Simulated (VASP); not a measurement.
```
PbO
1.0
    3.99143     0.00000     0.00000
    0.00000     3.99143     0.00000
    0.00000     0.00000     4.99278
Pb O
2 2
Direct
  0.50000   0.00000   0.76402
  0.00000   0.50000   0.23598
  0.50000   0.50000   0.00000
  0.00000   0.00000   0.00000
```

These are rev-vdW-DF2, VASP's PBE PAW potentials (set 64) (plane waves; VASP) values and carry that method's errors. Numerical set-up: 520 eV cut-off, 6×6×5 Γ-centred mesh, Gaussian smearing of 0.050 eV, potentials Pb_d O.

Q: The ions and cell shape at fixed volume are relaxed. What does this cell relax into?

A: 
```
PbO
1.0
    4.02754     0.00000     0.00000
    0.00000     4.02754     0.00000
    0.00000     0.00000     4.90365
Pb O
2 2
Direct
  0.50000   0.00000   0.75777
  0.00000   0.50000   0.24223
  0.50000   0.50000   0.00000
  0.00000   0.00000   0.00000
```
Space group P4/nmm (129), at a tolerance of 0.03 Å.

Q: How much energy does the relaxation gain?

A: The energy (σ→0) changes by -3.6 meV/atom, in 8 ionic steps.

```json
[
 {"step": "1", "E(σ→0) (eV)": "-13.2017", "max force (eV/Å)": "0.404", "pressure (GPa)": "2.55", "volume (Å³)": "79.54"},
 {"step": "2", "E(σ→0) (eV)": "-13.2119", "max force (eV/Å)": "0.090", "pressure (GPa)": "1.47", "volume (Å³)": "79.54"},
 {"step": "3", "E(σ→0) (eV)": "-13.2126", "max force (eV/Å)": "0.019", "pressure (GPa)": "1.10", "volume (Å³)": "79.54"},
 {"step": "4", "E(σ→0) (eV)": "-13.2141", "max force (eV/Å)": "0.010", "pressure (GPa)": "1.00", "volume (Å³)": "79.54"},
 {"step": "5", "E(σ→0) (eV)": "-13.2159", "max force (eV/Å)": "0.011", "pressure (GPa)": "0.72", "volume (Å³)": "79.54"},
 {"step": "6", "E(σ→0) (eV)": "-13.2159", "max force (eV/Å)": "0.011", "pressure (GPa)": "0.70", "volume (Å³)": "79.54"},
 {"step": "7", "E(σ→0) (eV)": "-13.2159", "max force (eV/Å)": "0.011", "pressure (GPa)": "0.70", "volume (Å³)": "79.54"},
 {"step": "8", "E(σ→0) (eV)": "-13.2159", "max force (eV/Å)": "0.003", "pressure (GPa)": "0.65", "volume (Å³)": "79.54"}
]
```

The compound is PbO in the litharge structure. This cell is one point of a volume scan, at 0.97 of the reference volume. Symmetry was kept, so distortions that lower it aren't found.
